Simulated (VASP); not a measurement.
A run of VASP 6.6.1 is set up as follows.

File INCAR:

```
SYSTEM = WF6
PREC     = Accurate       ! precision mode
ENCUT    = 400            ! plane-wave cutoff, eV
EDIFF    = 1E-6           ! SCF threshold, eV
ISMEAR   = 0              ! smearing method
SIGMA    = 0.01           ! smearing width, eV
LREAL    = .FALSE.        ! projectors in reciprocal space
LASPH    = .TRUE.         ! aspherical terms in the spheres
NELM     = 60             ! most SCF steps
ALGO     = Normal         ! electronic algorithm
ISIF     = 2              ! what is computed and relaxed
LWAVE    = .FALSE.        ! write WAVECAR
LCHARG   = .FALSE.        ! write CHGCAR
GGA      = RP             ! functional
IVDW     = 12             ! dispersion correction
NBANDS   = 37             ! bands
ISYM     = 0
```

Contents of KPOINTS:

```
Automatic mesh
0
G
  1 1 1
  0 0 0
```

Contents of POSCAR:

```
WF6                                     
1.0
   14.0953369171      0.0000000000      0.0000000000
    0.0000000000     14.5953369171      0.0000000000
    0.0000000000      0.0000000000     15.0953369171
  W               F             
     1     6
Selective dynamics
Direct
     0.5000000442000001    0.5034256826999979    0.4999998632000029   F   F   F
     0.5150560728488203    0.4013755555118381    0.4269575172545322   T   T   T
     0.4771187655093121    0.4265120637294305    0.5963458823635972   T   T   T
     0.5228798757921558    0.5803397946987505    0.4036545663843922   T   T   T
     0.4849451600595885    0.6054773335473166    0.5730408205105774   T   T   T
     0.3705328669153661    0.5051475482863921    0.4744817212931197   T   T   T
     0.6294674317065940    0.5017018223910849    0.5255191488215292   T   T   T
```

Potentials or basis: VASP PAW PBE potentials, release 64 (W_sv, F).

Command:

```bash
$ cat potpaw_PBE.64/W_sv/POTCAR potpaw_PBE.64/F/POTCAR > POTCAR
$ mpirun -np 4 vasp_gam > vasp.out
```

(1) Estimate the largest force.

(2) Predict the dispersion energy per atom.

(3) What does it give for the gap between the frontier levels?

Results:

(1) 0.240 eV/Å.

(2) -0.149 eV.

(3) 5.18 eV.

Caveat: the PAW data sets were made with another functional, which shifts forces and pressure a little; spin-orbit coupling is left out, which moves the levels of the heavy elements.

The RPBE+D3(BJ) single point behind this (7 atoms in its input) needed 79 s (wall time) on 4 MPI ranks of AMD EPYC 7R13 (Zen 3). The host was shared with other jobs.
